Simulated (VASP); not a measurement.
Here is a VASP 6.6.1 calculation.

Contents of INCAR:

```
SYSTEM = NiS2
PREC = Accurate
ENCUT = 520
EDIFF = 1E-7
ISMEAR = 0
SIGMA = 0.1
LREAL = .FALSE.
LASPH = .TRUE.
NELM = 150
ALGO = Normal
ISIF = 2
LWAVE = .FALSE.
LCHARG = .FALSE.
ISPIN = 2
MAGMOM = 0.12 0 0
LORBIT = 11
LMAXMIX = 4
LDIPOL = .TRUE.
IDIPOL = 3
DIPOL = 0.5 0.5 0.500
GGA = PE
IVDW = 12
NBANDS = 22
```

Contents of KPOINTS:

```
regular mesh
0
G
  9 9 1
  0 0 0
```

POSCAR

```
NiS2
1.0
    3.4866805295      0.0000000000      0.0000000000
   -1.7433402647      3.0195539134      0.0000000000
    0.0000000000      0.0000000000     32.0000000000
Ni S
1 2
Direct
    0.0000000000      0.0000000000      0.5000000000
    0.3333333333      0.6666666667      0.5335439671
    0.3333333333      0.6666666667      0.4664560329
```

Potentials or basis: VASP PAW PBE potentials, release 64 (Ni, S).

Command:

```sh
$ cat potpaw_PBE.64/Ni/POTCAR potpaw_PBE.64/S/POTCAR > POTCAR
$ mpirun -np 1 vasp_std > vasp.out
```

Q: Predict the band gap on the k mesh.

A: None (metal or under the smearing width).

Q: What does it give for the net moment?

A: 0.00 μB per cell.

Q: Predict the dispersion energy per atom.

A: -0.221 eV.

Q: Estimate the largest force.

A: 0.139 eV/Å.

Forces on the atoms (eV/Å):
```
Ni   0.000  0.000  0.000
S    0.000  0.000 -0.139
S    0.000  0.000  0.139
```

With open d or f shells a metallic result of PBE can be an artefact of self-interaction; +U or a hybrid may open a gap.

Cost: the PBE+D3(BJ) single point behind this (3 atoms in its input) took 7.8 min of wall time on one MPI rank of Intel Xeon Platinum 8488C (Sapphire Rapids). The host was shared with other jobs, which can slow a run.
